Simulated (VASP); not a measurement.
An input for the unnamed code (written as the equivalent of a VASP run, and not itself run):

Unnamed-code input:
```yaml
crystal:
  lattice:
    - [0.0000000, 2.4736643, 2.4736643]
    - [2.4736643, 0.0000000, 2.4736643]
    - [2.4736643, 2.4736643, 0.0000000]
  atoms:
    - { symbol: Zn, position: [0.0000000, 0.0000000, 0.0000000] }
    - { symbol: S, position: [0.5000000, 0.5000000, 0.5000000] }
kpoints:
  mp_grid: { grid: [13, 13, 13] }
hamiltonian:
  xc: pbesol
  pseudopotentials: { kind: paw }
scf:
  occupations: { method: methfessel_paxton, width: 0.1 }
  max_iter: 100
relax:
  max_steps: 40
  f_tol: 0.02
  cell: { p_target: 10 }
output: { forces: true, stress: true, eigenvalues: true }
```

### Question
Translate this input to VASP (INCAR, KPOINTS, POSCAR, choice of POTCAR).

### Answer
This is not unique; one that fits is 
File POSCAR:
```
ZnS
1.0
  0.0000000000   2.4736643418   2.4736643418
  2.4736643418   0.0000000000   2.4736643418
  2.4736643418   2.4736643418   0.0000000000
Zn S
1 1
Cartesian
  0.0000000000   0.0000000000   0.0000000000
  2.4736643418   2.4736643418   2.4736643418
```

**KPOINTS**
```
K-points
0
gamma
 13 13 13
0 0 0
```

**INCAR**
```
SYSTEM = ZnS
PREC = Accurate
ENCUT = 500
EDIFF = 1E-6
NELM = 100
ALGO = Normal
LREAL = .FALSE.
LASPH = .TRUE.
ISMEAR = 1
SIGMA = 0.1
GGA = PS
LMAXMIX = 4
LWAVE = .FALSE.
LCHARG = .FALSE.
IBRION = 2
ISIF = 3
NSW = 40
EDIFFG = -0.02
PSTRESS = 100
```

POTCAR, in this order: Zn S (PBE.64 set). Program: vasp_std.

The two are equivalent in intent, not identical: each code has its own PAW files, so the cut-off isn't converted (ENCUT is set for VASP's; basis.ecutwfc is left out, and the unnamed code then takes the one that its files recommend); the unnamed code stops its SCF on the density residual and VASP on the energy change (EDIFF).

The structure was generated: ZnS was put into the rock salt type (Fm-3m), which need not be its known phase. This run relaxes it under an external pressure of 10 GPa. Symmetry was kept, so distortions that lower it aren't found.
